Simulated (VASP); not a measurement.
# GeSiH₄O₂: constrained RPA: how the levels kept from screening move one pair's Coulomb integrals

GeSiH₄O₂, molecule in box, 8 atoms in the cell. PBE, constrained RPA for the effective Coulomb interaction; PAW potentials O_GW, Ge_d_GW, Si_GW, H_GW (PBE set).

Room added around the molecule (Å): 8; Target states: HOMO and LUMO; Empty bands asked for: 457; Cutoff of the response function (eV): 80.

## Input

INCAR.step1:
```
SYSTEM = SiGeH4O2
ENCUT    = 420            ! plane-wave cutoff, eV
PREC     = Accurate       ! precision mode
ISMEAR   = -1             ! smearing method
SIGMA    = 0.02           ! smearing width, eV
LASPH    = .True.         ! aspherical terms in the spheres
EDIFF    = 1E-7           ! SCF threshold, eV
GGA      = PE             ! functional
ALGO     = Normal         ! electronic algorithm
NELM     = 150            ! most SCF steps
LWAVE    = .True.         ! write WAVECAR
LCHARG   = .False.        ! write CHGCAR
```

INCAR.step2, as INCAR.step1 but for:
```
- NELM = 150
+ NELM = 40
+ NELMIN = 12
+ NBANDS = 474
+ LOPTICS = .True.
```

INCAR.step3:
```
SYSTEM = SiGeH4O2
ENCUT    = 420            ! plane-wave cutoff, eV
PREC     = Accurate       ! precision mode
ISMEAR   = -1             ! smearing method
SIGMA    = 0.02           ! smearing width, eV
LASPH    = .True.         ! aspherical terms in the spheres
GGA      = PE             ! functional
ALGO     = CRPA           ! electronic algorithm
NBANDS   = 476            ! bands
ENCUTGW  = 80             ! cutoff of the response function
PRECFOCK = Fast         
LOCALIZED_BASIS= BLOCH        
LWAVE    = .False.        ! write WAVECAR
LCHARG   = .False.        ! write CHGCAR
NTARGET_STATES= 17 18         
```

INCAR.step4, as INCAR.step3 but for:
```
+ NCRPA_BANDS = 17 18
```

INCAR.step5 to INCAR.step6 change the same tag again: NCRPA_BANDS = 16 17 18 19, 15 16 17 18 19 20.

KPOINTS:
```
k-points
0
Gamma
  1 1 1
```

POSCAR:
```
SiGeH4O2
1.0
   11.6700000000      0.0000000000      0.0000000000
    0.0000000000     12.7900000000      0.0000000000
    0.0000000000      0.0000000000     10.1800000000
O Ge Si H
2 1 1 4
Direct
    0.6389160300      0.6817044600      0.4931925300
    0.5253084800      0.5014777200      0.4815520600
    0.6572365000      0.5563956200      0.4213948900
    0.4568080500      0.3897263500      0.4729469500
    0.5684018900      0.6873338600      0.5420235700
    0.3427635000      0.4062314300      0.4114636500
    0.5222493600      0.3126661400      0.3927799600
    0.4408954600      0.3465910900      0.6072200400
```

Commands (each step's output is kept before the next begins):
```
cat potpaw_PBE.64/O_GW/POTCAR potpaw_PBE.64/Ge_d_GW/POTCAR potpaw_PBE.64/Si_GW/POTCAR potpaw_PBE.64/H_GW/POTCAR > POTCAR
cp INCAR.step1 INCAR
mpirun -np 4 vasp_std > vasp.out
cp INCAR.step2 INCAR
mpirun -np 4 vasp_std > vasp.out
cp INCAR.step3 INCAR
mpirun -np 4 vasp_std > vasp.out
rm WFULL*.tmp
cp INCAR.step4 INCAR
mpirun -np 4 vasp_std > vasp.out
rm WFULL*.tmp
cp INCAR.step5 INCAR
mpirun -np 4 vasp_std > vasp.out
rm WFULL*.tmp
cp INCAR.step6 INCAR
mpirun -np 4 vasp_std > vasp.out
```

## Result

- Smallest screened Coulomb mean in the table (eV): 6.59
- Largest (eV): 6.69

The same integrals with different levels kept from screening:

| Transitions left out of the screening | Number of target states | Screened Coulomb mean (eV) | Screened exchange between states (eV) | Bare exchange between states (eV) |
|---|---|---|---|---|
| nothing | 2 | 6.59 | 0.31 | 0.71 |
| HOMO and LUMO (bands 17 to 18) | 2 | 6.59 | 0.41 | 0.71 |
| HOMO-1 to LUMO+1 (bands 16 to 19) | 2 | 6.63 | 0.41 | 0.71 |
| HOMO-2 to LUMO+2 (bands 15 to 20) | 2 | 6.69 | 0.44 | 0.71 |

Target levels:

| Band | Energy (eV) | Occupation |
|---|---|---|
| 17 | -6.36 | 1.00 |
| 18 | -2.31 | 0.00 |

VASP 6.6.1 took 430 s on 4 cores (Intel Xeon Platinum 8259CL @ 2.50GHz (Skylake/Cascade Lake)), a shared host.
